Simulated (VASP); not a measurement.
Computed with RPBE GGA, VASP's PBE PAW potentials (set 64) (plane waves; VASP).

Input for VASP

**POSCAR**
```
Re
1.0
  1.3918507528  -2.4107561029   0.0000000000
  1.3918507528   2.4107561029   0.0000000000
  0.0000000000   0.0000000000   4.4958914761
Re
2
Cartesian
  1.3918507528   0.8035869748   1.1239728690
  1.3918507528  -0.8035869748   3.3719186071
```

### INCAR
```
# general
SYSTEM =Re
PREC   =Accurate
ENCUT  =520
LREAL  =F
LASPH  =T
ICHARG =11

# electronic loop
EDIFF  =1E-7
NELM   =100
ALGO   =Normal
LMAXMIX=6

# smearing
ISMEAR =0
SIGMA  =0.05

# functional
GGA    =RP

# output
LWAVE  =F
LCHARG =F
LORBIT =11
```

KPOINTS:
```
k-points along high-symmetry lines
10
Line-mode
Reciprocal
  0.000000   0.000000   0.000000 ! GAMMA
  0.000000   0.500000   0.000000 ! M

  0.000000   0.500000   0.000000 ! M
 -0.333333   0.666667   0.000000 ! K

 -0.333333   0.666667   0.000000 ! K
  0.000000   0.000000   0.000000 ! GAMMA

  0.000000   0.000000   0.000000 ! GAMMA
  0.000000   0.000000   0.500000 ! A

  0.000000   0.000000   0.500000 ! A
  0.000000   0.500000   0.500000 ! L

  0.000000   0.500000   0.500000 ! L
 -0.333333   0.666667   0.500000 ! H

 -0.333333   0.666667   0.500000 ! H
  0.000000   0.000000   0.500000 ! A

  0.000000   0.500000   0.500000 ! L
  0.000000   0.500000   0.000000 ! M

 -0.333333   0.666667   0.500000 ! H
 -0.333333   0.666667   0.000000 ! K
```

POTCAR, in this order: Re (PBE.64 set). Program: vasp_std. Read from the step before: CHGCAR.

Output

### OSZICAR
```
...
DAV:  12    -0.267538261178E+02   -0.27087E+01   -0.42134E+01  2099   0.484E+00
DAV:  13    -0.235092367859E+02    0.32446E+01   -0.17510E+01  1947   0.360E+00
DAV:  14    -0.235148659203E+02   -0.56291E-02   -0.36730E-02  1775   0.163E-01
DAV:  15    -0.235151953865E+02   -0.32947E-03   -0.28733E-03  1640   0.880E-02
DAV:  16    -0.612280745994E+02   -0.37713E+02   -0.37713E+02  1578   0.220E-02
DAV:  17    -0.234976525233E+02    0.37730E+02   -0.24876E+01  1490   0.563E+00
DAV:  18    -0.355359541976E+02   -0.12038E+02   -0.12023E+02  1482   0.220E-03
DAV:  19    -0.235071166074E+02    0.12029E+02   -0.19456E+01  1436   0.360E+00
DAV:  20    -0.240628860845E+02   -0.55577E+00   -0.55206E+00  1449   0.303E-01
DAV:  21    -0.235123876367E+02    0.55050E+00   -0.11790E+01  1430   0.286E+00
DAV:  22    -0.235123997319E+02   -0.12095E-04   -0.11589E-04  1420   0.477E-03
DAV:  23    -0.842286264768E+03   -0.81877E+03   -0.81875E+03  1419   0.276E-03
DAV:  24    -0.234803833782E+02    0.81881E+03   -0.47771E+01  1411   0.880E+00
DAV:  25    -0.234871287273E+02   -0.67453E-02   -0.71045E-03  1372   0.783E-02
DAV:  26    -0.240730105130E+02   -0.58588E+00   -0.57400E+00  1386   0.349E-01
DAV:  27    -0.262432676150E+04   -0.26003E+04   -0.26020E+04  1377   0.368E+00
DAV:  28    -0.234873123279E+02    0.26008E+04   -0.29856E+01  1331   0.847E+00
DAV:  29    -0.181151708142E+05   -0.18092E+05   -0.18092E+05  1314   0.291E-01
DAV:  30    -0.234530131004E+02    0.18092E+05   -0.47139E+01  1276   0.111E+01
DAV:  31    -0.366600524068E+04   -0.36426E+04   -0.36423E+04  1266   0.150E-01
DAV:  32    -0.699824827204E+03    0.29662E+04   -0.68257E+03  1236   0.106E+01
DAV:  33    -0.259509084537E+03    0.44032E+03   -0.24165E+03  1230   0.175E+01
DAV:  34    -0.159038057304E+03    0.10047E+03   -0.14185E+03  1227   0.184E+01
DAV:  35    -0.616905159030E+03   -0.45787E+03   -0.59826E+03  1200   0.147E+01
DAV:  36    -0.900570298895E+03   -0.28367E+03   -0.88376E+03  1221   0.180E+01
DAV:  37    -0.237302599499E+02    0.87684E+03   -0.60423E+01  1190   0.225E+01
DAV:  38    -0.108237958559E+06   -0.10821E+06   -0.10813E+06  1211   0.540E+00
DAV:  39    -0.803941984797E+04    0.10020E+06   -0.80308E+04  1200   0.410E+01
DAV:  40    -0.578191407093E+05   -0.49780E+05   -0.57813E+05  1185   0.471E+01
DAV:  41    -0.211292612749E+06   -0.15347E+06   -0.21129E+06  1191   0.389E+01
DAV:  42    -0.139436390567E+07   -0.11831E+07   -0.13944E+07  1191   0.371E+01
DAV:  43    -0.388812366488E+06    0.10056E+07   -0.38882E+06  1176   0.462E+01
DAV:  44    -0.608408187944E+07   -0.56953E+07   -0.60841E+07  1161   0.399E+01
DAV:  45    -0.470798573089E+06    0.56133E+07   -0.47081E+06  1155   0.514E+01
DAV:  46    -0.451189883510E+06    0.19609E+05   -0.45119E+06  1143   0.548E+01
DAV:  47    -0.953998197975E+06   -0.50281E+06   -0.95401E+06  1139   0.607E+01
DAV:  48    -0.123948989274E+08   -0.11441E+08   -0.12395E+08  1134   0.398E+01
DAV:  49    -0.133148611811E+08   -0.91996E+06   -0.13315E+08  1131   0.489E+01
DAV:  50    -0.514106431543E+07    0.81738E+07   -0.51411E+07  1125   0.436E+01
DAV:  51    -0.123746031626E+09   -0.11860E+09   -0.12375E+09  1128   0.514E+01
DAV:  52    -0.255633837722E+09   -0.13189E+09   -0.25563E+09  1119   0.576E+01
DAV:  53    -0.525665982396E+07    0.25038E+09   -0.52567E+07  1119   0.478E+01
DAV:  54    -0.195987064672E+08   -0.14342E+08   -0.19599E+08  1113   0.466E+01
DAV:  55    -0.191366204555E+07    0.17685E+08   -0.19136E+07  1119   0.369E+01
DAV:  56    -0.537573244651E+06    0.13761E+07   -0.53758E+06  1111   0.534E+01
DAV:  57    -0.555777041067E+07   -0.50202E+07   -0.55577E+07  1110   0.429E+01
DAV:  58    -0.326365301849E+08   -0.27079E+08   -0.32637E+08  1095   0.498E+01
DAV:  59    -0.493761409272E+07    0.27699E+08   -0.49376E+07  1089   0.564E+01
DAV:  60    -0.439368471726E+08   -0.38999E+08   -0.43937E+08  1086   0.386E+01
DAV:  61    -0.450402919883E+07    0.39433E+08   -0.45034E+07  1092   0.432E+01
DAV:  62    -0.413846290747E+08   -0.36881E+08   -0.41385E+08  1092   0.475E+01
DAV:  63    -0.729309819925E+07    0.34092E+08   -0.72931E+07  1086   0.494E+01
DAV:  64    -0.986652744637E+07   -0.25734E+07   -0.98665E+07  1077   0.516E+01
DAV:  65    -0.237514497760E+02    0.98665E+07   -0.26493E+02  1055   0.449E+01
DAV:  66    -0.564807863951E+04   -0.56243E+04   -0.53068E+04  1062   0.656E+00
DAV:  67    -0.297172815480E+05   -0.24069E+05   -0.29707E+05  1068   0.416E+01
DAV:  68    -0.119913895838E+06   -0.90197E+05   -0.11991E+06  1068   0.417E+01
DAV:  69    -0.400504708215E+06   -0.28059E+06   -0.40050E+06  1074   0.490E+01
DAV:  70    -0.356063954864E+07   -0.31601E+07   -0.35606E+07  1074   0.523E+01
DAV:  71    -0.126381081555E+07    0.22968E+07   -0.12638E+07  1068   0.565E+01
DAV:  72    -0.161897106574E+08   -0.14926E+08   -0.16190E+08  1071   0.535E+01
DAV:  73    -0.190497201787E+08   -0.28600E+07   -0.19050E+08  1074   0.398E+01
DAV:  74    -0.595937088815E+07    0.13090E+08   -0.59594E+07  1062   0.500E+01
DAV:  75    -0.154537386502E+08   -0.94944E+07   -0.15454E+08  1068   0.477E+01
DAV:  76    -0.849164112111E+08   -0.69463E+08   -0.84916E+08  1065   0.536E+01
DAV:  77    -0.928927002261E+06    0.83987E+08   -0.92894E+06  1062   0.538E+01
DAV:  78    -0.345230085504E+07   -0.25234E+07   -0.34523E+07  1074   0.442E+01
DAV:  79    -0.114308211645E+08   -0.79785E+07   -0.11431E+08  1078   0.556E+01
DAV:  80    -0.512527240566E+07    0.63055E+07   -0.51253E+07  1059   0.623E+01
DAV:  81    -0.525000943278E+08   -0.47375E+08   -0.52500E+08  1062   0.427E+01
DAV:  82    -0.104904081160E+08    0.42010E+08   -0.10490E+08  1065   0.517E+01
DAV:  83    -0.229757069385E+08   -0.12485E+08   -0.22976E+08  1065   0.541E+01
DAV:  84    -0.737752367187E+08   -0.50800E+08   -0.73775E+08  1062   0.663E+01
DAV:  85    -0.362098776366E+08    0.37565E+08   -0.36210E+08  1065   0.670E+01
DAV:  86    -0.321864352090E+08    0.40234E+07   -0.32186E+08  1062   0.672E+01
DAV:  87    -0.300670445668E+09   -0.26848E+09   -0.30067E+09  1065   0.784E+01
DAV:  88    -0.733558837325E+09   -0.43289E+09   -0.73356E+09  1059   0.773E+01
DAV:  89    -0.167464130873E+09    0.56609E+09   -0.16746E+09  1059   0.695E+01
DAV:  90    -0.209357388750E+08    0.14653E+09   -0.20936E+08  1059   0.599E+01
DAV:  91    -0.504502260501E+08   -0.29514E+08   -0.50450E+08  1053   0.643E+01
DAV:  92    -0.401991470130E+08    0.10251E+08   -0.40199E+08  1065   0.424E+01
DAV:  93    -0.112229852592E+09   -0.72031E+08   -0.11223E+09  1059   0.531E+01
DAV:  94    -0.536212938029E+08    0.58609E+08   -0.53621E+08  1053   0.593E+01
DAV:  95    -0.250704334162E+08    0.28551E+08   -0.25070E+08  1053   0.429E+01
DAV:  96    -0.444611698548E+08   -0.19391E+08   -0.44461E+08  1050   0.476E+01
DAV:  97    -0.490568055954E+09   -0.44611E+09   -0.49057E+09  1050   0.578E+01
DAV:  98    -0.140992378207E+09    0.34958E+09   -0.14099E+09  1050   0.639E+01
DAV:  99    -0.265185239170E+08    0.11447E+09   -0.26519E+08  1044   0.682E+01
DAV: 100    -0.644297090004E+08   -0.37911E+08   -0.64430E+08  1041   0.770E+01
   1 F= -.64429709E+08 E0= -.64429709E+08  d E =-.298216E-02
```

**stdout**
```
...
 -----------------------------------------------------------------------------
|                                                                             |
|           W    W    AA    RRRRR   N    N  II  N    N   GGGG   !!!           |
|           W    W   A  A   R    R  NN   N  II  NN   N  G    G  !!!           |
|           W    W  A    A  R    R  N N  N  II  N N  N  G       !!!           |
|           W WW W  AAAAAA  RRRRR   N  N N  II  N  N N  G  GGG   !            |
|           WW  WW  A    A  R   R   N   NN  II  N   NN  G    G                |
|           W    W  A    A  R    R  N    N  II  N    N   GGGG   !!!           |
|                                                                             |
|     The electronic self-consistency was not achieved in the given           |
|     number of steps (NELM). The forces and other quantities evaluated       |
|     might not be reliable so examine the results carefully. If you find     |
|     spurious results, we suggest increasing NELM, if you were close to      |
|     convergence or switching to a different ALGO or adjusting the           |
|     density mixing parameters otherwise.                                    |
|                                                                             |
 -----------------------------------------------------------------------------

 -----------------------------------------------------------------------------
|                                                                             |
|           W    W    AA    RRRRR   N    N  II  N    N   GGGG   !!!           |
|           W    W   A  A   R    R  NN   N  II  NN   N  G    G  !!!           |
|           W    W  A    A  R    R  N N  N  II  N N  N  G       !!!           |
|           W WW W  AAAAAA  RRRRR   N  N N  II  N  N N  G  GGG   !            |
|           WW  WW  A    A  R   R   N   NN  II  N   NN  G    G                |
|           W    W  A    A  R    R  N    N  II  N    N   GGGG   !!!           |
|                                                                             |
|     Your highest band is occupied at some k-points! Unless you are          |
|     performing a calculation for an insulator or semiconductor, without     |
|     unoccupied bands, you have included TOO FEW BANDS!! Please increase     |
|     the parameter NBANDS in file INCAR to ensure that the highest band      |
|     is unoccupied at all k-points. It is always recommended to include      |
|     a few unoccupied bands to accelerate the convergence of                 |
|     molecular-dynamics runs (even for insulators or semiconductors),        |
|     since the presence of unoccupied bands improves wavefunction            |
|     prediction and helps to suppress 'band-crossings'.                      |
|                                                                             |
 -----------------------------------------------------------------------------

   1 F= -.64429709E+08 E0= -.64429709E+08  d E =-.298216E-02
```

The run did not converge; its last values are not results.

The density is held fixed in this step, so its total energy and stress have no physical meaning.

The crystal is elemental Re in the hcp structure. It was relaxed first. VASP also warned that the highest band is occupied, but the run diverged, so its occupations can't be trusted and the warning alone doesn't show that there are too few bands.
